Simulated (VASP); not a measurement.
Method: PBE GGA, VASP's PBE PAW potentials (set 64) (plane waves; VASP 6.6.1).

A VASP calculation is set up with these files.

**KPOINTS**
```
K-points
0
Gamma
1 1 1
0 0 0
```

INCAR:
```
LCHARG = .False.
MAGMOM = 63*0.0476
LREAL = Auto   # projection in real space or not
LMAXMIX = 4
ISMEAR = 0
LASPH = .True.   # aspherical one-centre terms
ALGO = Fast   # Davidson, then RMM-DIIS
PREC = Normal
NELM = 100   # most electronic steps
ISPIN = 2   # spin-polarised
NELMIN = 4
GGA = PE
SIGMA = 0.05   # width (eV)
EDIFF = 1E-6
LORBIT = 11   # lm-projected
LHYPERFINE = .True.
ENCUT = 400
LWAVE = .False.
NUPDOWN = 3
NELECT = 253.0
SYSTEM = Ga31SnAs31
ISYM = 0
```

POSCAR:
```
Ga31SnAs31
11.522210
  1.0000000366   0.0000000000   0.0000000000
  0.0000000000   1.0000000366   0.0000000000
  0.0000000000   0.0000000000   1.0000000366
Ga As Sn
31 31 1
Cartesian
  0.4979379711   0.0008620572   0.0011169255
  0.7493366691   0.2505978612   0.9975863791
  0.7497804540   0.9977972262   0.2510816591
  0.0002521862   0.9999694326   0.9998102072
  0.2498481123   0.2490901737   0.0008352090
  0.5004510331   0.4994792608   0.9986142848
  0.7510057716   0.7504023539   0.0006260340
  0.2498467019   0.0006797815   0.2491725965
  0.4949205132   0.2443808489   0.2444213033
  0.7563077507   0.5057605599   0.2438342315
  0.5005727702   0.9988312559   0.4995890893
  0.7549666196   0.2450240906   0.5047498678
  0.7509059931   0.0008260645   0.7502338433
  0.9992150868   0.5020910828   0.0010738204
  0.2494171450   0.7506499896   0.0000076181
  0.0022276240   0.2504861645   0.2511499481
  0.2479821222   0.5016963066   0.2499688019
  0.4982891649   0.7522080189   0.2500327232
  0.9994254104   0.0007023443   0.5024408928
  0.2479240776   0.2500014797   0.5017952867
  0.7499618221   0.7521139916   0.5017299082
  0.2494827001   0.0000738093   0.7508277688
  0.4982726179   0.2498904463   0.7521560382
  0.7502411011   0.5018187296   0.7522335581
  0.9996335610   0.7504105463   0.2490637574
  0.0013958730   0.4994996202   0.4996390960
  0.2494098663   0.7507841777   0.5032760684
  0.9992853341   0.2492422978   0.7500795303
  0.2493189429   0.5029654712   0.7508172552
  0.4970267237   0.7507403763   0.7507815144
  0.0000375794   0.7506780462   0.7507540170
  0.6283163213   0.1247627590   0.1250182738
  0.8752735742   0.3718706811   0.1248548791
  0.8752703158   0.1248428562   0.3725721904
  0.1248590349   0.1250866885   0.1252315389
  0.3750130630   0.3774828489   0.1256937601
  0.6224324262   0.6252084261   0.1254874384
  0.8750599459   0.8752046875   0.1250939091
  0.3749851937   0.1256632020   0.3774379353
  0.8746807603   0.6252526830   0.3775357075
  0.6226212170   0.1256812528   0.6250445822
  0.8743671199   0.3776094366   0.6250363953
  0.8750160610   0.1251039754   0.8750707652
  0.1243726261   0.6256716976   0.1247882227
  0.3744034275   0.8756927170   0.1248389779
  0.1255346170   0.3753983189   0.3754295043
  0.3727286269   0.6274426985   0.3722366080
  0.6246872445   0.8745555661   0.3753942797
  0.1243748135   0.1248061333   0.6257403034
  0.3726491663   0.3722379458   0.6274501956
  0.6279192989   0.6274548342   0.6275273732
  0.8751419992   0.8756599870   0.6256541283
  0.3745143810   0.1248474913   0.8758340785
  0.6246489127   0.3754213096   0.8744660251
  0.8752462157   0.6256154314   0.8757712022
  0.1246285662   0.8755406160   0.3760175950
  0.1240388607   0.6252943368   0.6254591681
  0.3748060818   0.8761248946   0.6254336855
  0.1244459225   0.3758667179   0.8756020542
  0.3746704333   0.6253735384   0.8758830451
  0.6241820583   0.8756034841   0.8754920338
  0.1249279383   0.8751523863   0.8751475558
  0.5224836264   0.4776206531   0.4776004756
```

POTCAR, in this order: Ga As Sn (PBE.64 set). Program: vasp_gam. Read from the step before: WAVECAR.

NUPDOWN holds the cell moment at 3 μB. This is an excited high-spin configuration, not the ground state: the highest filled spin-up level (3.10 eV) lies above the lowest empty spin-down level (2.64 eV). The cell is charged, with a uniform compensating background.  The supercell is sampled at Γ alone, which is coarse: total energies, pressure and levels can be off, energies of defects by several tenths of an eV.

Problem. Estimate the energy per atom (σ→0) and the pressure.

Solution. 
```
Quantity                       Result
---------------------  --------------
energy per atom (σ→0)  -3.972 eV/atom
pressure                     2.28 GPa
```

**OSZICAR**
```
       N       E                     dE             d eps       ncg     rms          rms(c)
DAV:   1    -0.250280597622E+03   -0.25028E+03   -0.23612E-05   808   0.121E-02    0.481E-03
RMM:   2    -0.250280594933E+03    0.26884E-05   -0.84028E-06   647   0.506E-03    0.177E-03
RMM:   3    -0.250280594640E+03    0.29338E-06   -0.46171E-06   562   0.281E-03    0.111E-03
RMM:   4    -0.250280594693E+03   -0.52552E-07   -0.63871E-07   411   0.127E-03
   1 F= -.25028059E+03 E0= -.25026650E+03  d E =-.281911E-01  mag=     3.0000
```

The cell is a supercell with a defect, built from GaAs (zinc blende): Sn_Ga-vac_As, charge -1.
